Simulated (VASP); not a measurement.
# AsP in VASP: a series of runs

Runs on AsP. Level: PBE+D3(BJ). Tasks: single point.

All numbers are computed with VASP 6.6.1; they aren't measurements. Logs are shortened: lines on timing, memory, paths and dates and some standing lists are left out, and cuts for length are marked.

## 1. The slab as given

The cell holds a slab with vacuum, 2 atoms: a = 3.169 Å, b = 3.169 Å, c = 28.000 Å, α = 90.00°, β = 90.00°, γ = 120.00°.

The cell was built by a generator and needn't be a form met in nature.

## 2. Single point, PBE+D3(BJ)

Contents of INCAR:

```
PREC = Accurate
ENCUT = 520
EDIFF = 1E-6
ISMEAR = 0
SIGMA = 0.02
LREAL = False
LASPH = True
NELM = 100
ALGO = Normal
ISIF = 2
LWAVE = False
LCHARG = True
LDIPOL = True
IDIPOL = 3
DIPOL = 0.5 0.5 0.500
GGA = PE
IVDW = 12
LELF = True
LVHAR = True
LVACPOTAV = True
NBANDS = 12
```

Contents of KPOINTS:

```
regular mesh
0
Gamma
  9 9 1
```

Contents of POSCAR:

```
AsP
1.0
    3.1690000000      0.0000000000      0.0000000000
   -1.5845000000      2.7444345046      0.0000000000
    0.0000000000      0.0000000000     28.0000000000
P As
1 1
Direct
    0.3333333333      0.6666666667      0.5050714286
    0.6666666667      0.3333333333      0.4949285714
```

Potentials or basis: VASP PAW PBE potentials, release 64 (P, As).

Launch:

```bash
cat potpaw_PBE.64/P/POTCAR potpaw_PBE.64/As/POTCAR > POTCAR
mpirun -np 1 vasp_std > vasp.out
```

OUTCAR:

```text
PREC = Accurate
   ENCUT = 520
   EDIFF = 1E-6
   ISMEAR = 0
   LREAL = False
   LASPH = True
   NELM = 100
   ISIF = 2
   GGA = PE
   IVDW = 12
 IVDW          = 12

 ion  position               nearest neighbor table
   1  0.333  0.667  0.505-   2 1.85   2 1.85   2 1.85
   2  0.667  0.333  0.495-   1 1.85   1 1.85   1 1.85

  LATTYP: Found a hexagonal cell.
 ALAT       =     3.1690000000
 C/A-ratio  =     8.8355948249

  Lattice vectors:

 A1 = (   3.1690000000,   0.0000000000,   0.0000000000)
 A2 = (  -1.5845000000,   2.7444345046,   0.0000000000)
 A3 = (   0.0000000000,   0.0000000000,  28.0000000000)

Analysis of symmetry for initial positions (statically):
=====================================================================
 Subroutine PRICEL returns:
 Original cell was already a primitive cell.

 Routine SETGRP: Setting up the symmetry group for a
 hexagonal supercell.

 Subroutine GETGRP returns: Found  6 space group operations
 (whereof  6 operations were pure point group operations)
 out of a pool of 24 trial point group operations.

The static configuration has the point symmetry C_3v.

Analysis of symmetry for dynamics (positions and initial velocities):
=====================================================================
 Subroutine PRICEL returns:
 Original cell was already a primitive cell.

 Routine SETGRP: Setting up the symmetry group for a
 hexagonal supercell.

 Subroutine GETGRP returns: Found  6 space group operations
 (whereof  6 operations were pure point group operations)
 out of a pool of 24 trial point group operations.

The dynamic configuration has the point symmetry C_3v.

 Subroutine INISYM returns: Found  6 space group operations
 (whereof  6 operations are pure point group operations),
 and found     1 'primitive' translations

----------------------------------------------------------------------------------------

                                     Primitive cell

  volume of cell :     243.5192

  direct lattice vectors                    reciprocal lattice vectors
     3.169000000  0.000000000  0.000000000     0.315556958  0.182186895  0.000000000
    -1.584500000  2.744434505  0.000000000     0.000000000  0.364373789  0.000000000
     0.000000000  0.000000000 28.000000000     0.000000000  0.000000000  0.035714286

  length of vectors
     3.169000000  3.169000000 28.000000000     0.364373789  0.364373789  0.035714286

  position of ions in fractional coordinates (direct lattice)
     0.333333333  0.666666667  0.505071429
     0.666666667  0.333333333  0.494928571

  ion indices of the primitive-cell ions
   primitive index   ion index
                 1           1
[... 77 lines left out ...]
   IALGO  =     38    algorithm
   IMIX   =      4    mixing-type and parameters
     AMIX     =   0.40;   BMIX     =  1.00
     AMIX_MAG =   1.60;   BMIX_MAG =  1.00
  volume/ion in A,a.u.               =     121.76       821.67
  Fermi-wavevector in a.u.,A,eV,Ry     =   0.564803  1.067323  4.340294  0.319003
  Thomas-Fermi vector in A             =   1.602516
   LORBIT       =      0    0 simple, 1 ext, 2 COOP (PROOUT), +10 PAW based schemes
   GGA     = PE    functional components
   LHFCALC =     F    Hartree Fock is set to
   AEXX    =    0.0000 exact exchange contribution
   IVDW    =    12    specifies the selected vdW correction
   LEPSILON=     F    determine dielectric tensor
   LRPA    =     F    only Hartree local field effects (RPA)
 non-spin polarized calculation
 Gauss-broadening in eV      SIGMA  =   0.02
  energy-cutoff  :      520.00
  volume of cell :      243.52
 maximum number of plane-waves:      6596
 NGX is ok and might be reduce to    24
   NGX = 11   NGY = 11   NGZ =105

 number of electron      10.0000001 magnetization

 dipolmoment           0.000000      0.000000      0.009324 electrons x Angstroem

 Free energy of the ion-electron system (eV)
  ---------------------------------------------------
  ext. energy  EPLUGINS =         0.00000000
  ---------------------------------------------------
  free energy    TOTEN  =        -1.55815855 eV

  energy without entropy =       -1.55647670  energy(sigma->0) =       -1.55731763

 E-fermi :  -1.5126     XC(G=0):  -1.7596

 val. band max:       -1.5157807972   @ k =   0.3333   0.1111   0.0000
 cond. band min:      -1.1206560247   @ k =   0.2222   0.1111   0.0000
 fundamental gap:      0.3951247725
 Fermi energy:        -1.5126418998

 k-point     1 :       0.0000    0.0000    0.0000
  band No.  band energies     occupation
      1     -21.5153      2.00000
      2      -9.7734      2.00000
      3      -6.8298      2.00000
      4      -6.8298      2.00000
      5      -0.8652      0.00000
      6      -0.6973      0.00000
      7      -0.6973      0.00000
      8       0.4598      0.00000
      9       1.2576      0.00000
     10       1.5541      0.00000
     11       1.9711      0.00000
     12       2.0495      0.00000
[... 151 lines left out ...]
 k-point    12 :       0.3333    0.3333    0.0000
  band No.  band energies     occupation
      1     -16.6149      2.00000
      2     -16.0229      2.00000
      3     -12.5161      2.00000
      4      -4.8087      2.00000
      5      -4.6430      2.00000
      6       0.7695      0.00000
      7       3.4619      0.00000
      8       3.9981      0.00000
      9       4.4164      0.00000
     10       6.0428      0.00000
     11       6.9160      0.00000
     12       6.9980      0.00000

------------------------ aborting loop because EDIFF is reached ----------------------------------------

 Edisp (eV)   -0.51741

 E8    (eV) :    -0.2229

  FORCE on cell =-STRESS in cart. coord.  units (eV):
  Direction    XX          YY          ZZ          XY          YZ          ZX
  --------------------------------------------------------------------------------------
  -------------------------------------------------------------------------------------
  Total      35.54144    35.54144     1.64015    -0.00000     0.00000     0.00000
  in kB     233.83658   233.83658    10.79095    -0.00000     0.00000     0.00000
  external pressure =      159.49 kB  Pullay stress =        0.00 kB

 VOLUME and BASIS-vectors are now :
 -----------------------------------------------------------------------------
  energy-cutoff  :      520.00
  volume of cell :      243.52
      direct lattice vectors                 reciprocal lattice vectors
     3.169000000  0.000000000  0.000000000     0.315556958  0.182186895  0.000000000
    -1.584500000  2.744434505  0.000000000     0.000000000  0.364373789  0.000000000
     0.000000000  0.000000000 28.000000000     0.000000000  0.000000000  0.035714286

 POSITION                                       TOTAL-FORCE (eV/Angst)
 -----------------------------------------------------------------------------------
     -0.00000      1.82962     14.14200        -0.000000      0.000000      5.809752
      1.58450      0.91481     13.85800         0.000000     -0.000000     -5.809752
 -----------------------------------------------------------------------------------
    total drift:                                0.000000     -0.000000      0.000147

  FREE ENERGIE OF THE ION-ELECTRON SYSTEM (eV)
  ---------------------------------------------------
  free  energy   TOTEN  =        -2.0755727671 eV

  energy  without entropy=       -2.0738909249  energy(sigma->0) =       -2.07473185

 vacuum level on the upper side and lower side of the slab         1.687         1.493
```

OSZICAR:

```text
N       E                     dE             d eps       ncg     rms          rms(c)
DAV:   1     0.920921936321E+02    0.92092E+02   -0.28877E+03   288   0.530E+02
DAV:   2     0.703386484815E+01   -0.85058E+02   -0.70593E+02   408   0.106E+02
DAV:   3    -0.211766550386E+01   -0.91515E+01   -0.89557E+01   380   0.448E+01
[... 14 lines left out ...]
DAV:  18    -0.155812176831E+01   -0.64362E-05   -0.19262E-07   436   0.190E-03    0.296E-03
DAV:  19    -0.155815111699E+01   -0.29349E-04   -0.26058E-06   328   0.418E-03    0.292E-03
DAV:  20    -0.155815219597E+01   -0.10790E-05   -0.32725E-08   408   0.788E-04    0.257E-03
DAV:  21    -0.155815771234E+01   -0.55164E-05   -0.14468E-07   328   0.147E-03    0.126E-03
DAV:  22    -0.155815854687E+01   -0.83452E-06   -0.16013E-08   388   0.427E-04
   1 F= -.20755728E+01 E0= -.20747318E+01  d E =-.168184E-02
```

stdout:

```text
POSCAR found type information on POSCAR P As
 POSCAR found :  2 types and       2 ions
 scaLAPACK will be used
 LDA part: xc-table for (Slater+PW92), standard interpolation
 POSCAR, INCAR and KPOINTS ok, starting setup
 FFT: planning ... GRIDC
 FFT: planning ... GRID_SOFT
 FFT: planning ... GRID
 WAVECAR not read
 entering main loop
 -----------------------------------------------------------------------------
|                                                                             |
|           W    W    AA    RRRRR   N    N  II  N    N   GGGG   !!!           |
|           W    W   A  A   R    R  NN   N  II  NN   N  G    G  !!!           |
|           W    W  A    A  R    R  N N  N  II  N N  N  G       !!!           |
|           W WW W  AAAAAA  RRRRR   N  N N  II  N  N N  G  GGG   !            |
|           WW  WW  A    A  R   R   N   NN  II  N   NN  G    G                |
|           W    W  A    A  R    R  N    N  II  N    N   GGGG   !!!           |
|                                                                             |
|     Did not find any points to average over, which means that no vacuum     |
|     field-free region was found. Please increase the size of  your cell     |
|     in the dimension of the dipole correction to obtain accurate            |
|     workfunction values.                                                    |
|                                                                             |
 -----------------------------------------------------------------------------
```

Wall time 43 s (1 thread of Intel Xeon 6975P-C (Granite Rapids), shared host); peak memory 0.34 GiB.

Results:

* Free energy: -2.0756 eV
* Largest force: 5.810 eV/Å
* Band gap on the k mesh: none (metal or under the smearing width)
* Dispersion energy per atom: -0.259 eV
* Work function of the upper face: 3.20 eV
* Work function of the lower face: 3.01 eV

Forces on the atoms (eV/Å):
```
P    0.000  0.000  5.810
As   0.000  0.000 -5.810
```

Levels at points of the mesh, in eV from the Fermi level:
```
           k point  band 2  band 3  band 4  band 5  band 6  band 7  band 8  band 9
(0.00, 0.00, 0.00)   -8.26   -5.32   -5.32    0.65    0.82    0.82    1.97    2.77
```

## 3. Single point, PBE+D3(BJ)

This run uses another cell than the first one, of 115.09 Å³/atom, 0.945 times its volume.

Contents of INCAR:

```
PREC = Accurate ; ENCUT = 520
EDIFF = 1E-6 ; ISMEAR = 0
SIGMA = 0.02 ; LREAL = False
LASPH = True ; NELM = 100
ALGO = Fast ; ISIF = 2
LWAVE = False ; LCHARG = False
LDIPOL = True ; IDIPOL = 3
DIPOL = 0.5 0.5 0.500 ; GGA = PE
IVDW = 12 ; NBANDS = 12
```

Contents of KPOINTS:

```
Automatic mesh
0
Gamma
  9 9 1
```

Contents of POSCAR:

```
AsP
1.0
    3.0810000000      0.0000000000      0.0000000000
   -1.5405000000      2.6682242690      0.0000000000
    0.0000000000      0.0000000000     28.0000000000
P As
1 1
Direct
    0.3333333333      0.6666666667      0.5151964286
    0.6666666667      0.3333333333      0.4848035714
```

Potentials or basis: VASP PAW PBE potentials, release 64 (P, As).

Launch:

```bash
cat potpaw_PBE.64/P/POTCAR potpaw_PBE.64/As/POTCAR > POTCAR
mpirun -np 1 vasp_std > vasp.out
```

It took 42 s on 1 thread of Intel Xeon 6975P-C (Granite Rapids), shared host; peak memory 0.34 GiB.

Results (log left out):

```
Free energy                : -6.1062 eV
Largest force              : 11.890 eV/Å
Band gap on the k mesh     : none (metal or under the smearing width)
Dispersion energy per atom : -0.269 eV
```

Forces in eV/Å, atoms in the order of the input:
```
P     0.000   0.000  11.890
As    0.000   0.000 -11.890
```

Levels at points of the mesh, in eV from the Fermi level:
```
           k point  band 3  band 4  band 5  band 6  band 7  band 8
(0.00, 0.00, 0.00)   -2.66   -2.66   -0.49    2.59    2.59    3.40
```
